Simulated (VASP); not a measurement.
All values below come from r2SCAN meta-GGA, VASP's PBE PAW potentials (set 64) (plane waves; VASP).

The input files of a VASP run:

**INCAR**
```
! general
SYSTEM =BI3
PREC   =Accurate
ENCUT  =520   ! plane-wave cut-off (eV)
LREAL  =.FALSE.
LASPH  =.TRUE.

! electronic loop
EDIFF  =1E-6
NELM   =100   ! most electronic steps
ALGO   =Normal   ! blocked Davidson
LMAXMIX=4   ! l cut-off of mixed one-centre charges
LMIXTAU=.TRUE.

! smearing
ISMEAR =0   ! Gaussian
SIGMA  =0.05   ! width (eV)

! functional
METAGGA=R2SCAN

! ions
IBRION =2
NSW    =60
ISIF   =3
EDIFFG =-0.02

! output
LWAVE  =.FALSE.
LCHARG =.FALSE.
```

**KPOINTS**
```
Automatic mesh
0
Gamma
4 4 3
0 0 0
```

### POSCAR
```
BI3
1.0
  7.1736582786  -0.0000001029   0.0000000000
 -3.5868290502   6.2125699929   0.0000000000
  0.0000000000   0.0000000000   7.6784234380
B I
2 6
Cart
  3.5868327558   2.0708545248   1.9196058595
 -0.0000035274   4.1417153652   5.7588175785
  1.4598110060   1.9671800933   1.9196058595
 -0.9737225320   2.2478233881   5.7588175785
  4.7401247406   0.2806431919   1.9196058595
  2.1270182224   4.2453897967   5.7588175785
  4.5605517604   3.9647465019   1.9196058595
 -1.1532955122   5.9319266981   5.7588175785
```

POTCAR, in this order: B I (PBE.64 set). Program: vasp_std.

Problem. Estimate the energy per atom (σ→0), volume per atom.

Solution. 
The energy per atom (σ→0) is -20.360 eV/atom. The volume per atom comes out as 42.56 Å³/atom.

### OSZICAR
```
...
DAV:   4    -0.162883977705E+03    0.23061E-03   -0.65390E-04   524   0.147E-01    0.535E-02
DAV:   5    -0.162883927091E+03    0.50614E-04   -0.33666E-04   514   0.112E-01    0.492E-02
DAV:   6    -0.162883888475E+03    0.38616E-04   -0.25142E-04   504   0.129E-01    0.154E-02
DAV:   7    -0.162883969576E+03   -0.81101E-04   -0.10507E-04   499   0.865E-02    0.430E-03
DAV:   8    -0.162883975994E+03   -0.64177E-05   -0.11202E-05   534   0.264E-02    0.404E-03
DAV:   9    -0.162883977898E+03   -0.19040E-05   -0.57706E-07   327   0.588E-03    0.270E-03
DAV:  10    -0.162883978449E+03   -0.55102E-06   -0.35667E-07   342   0.518E-03
   3 F= -.16288398E+03 E0= -.16288398E+03  d E =-.326863E-02
```

The structure comes from a measured BI3 entry (P6_3/m) of the Crystallography Open Database, whose conditions weren't checked. This run relaxes it. Symmetry was kept, so distortions that lower it aren't found. The start is the result of an earlier pass.
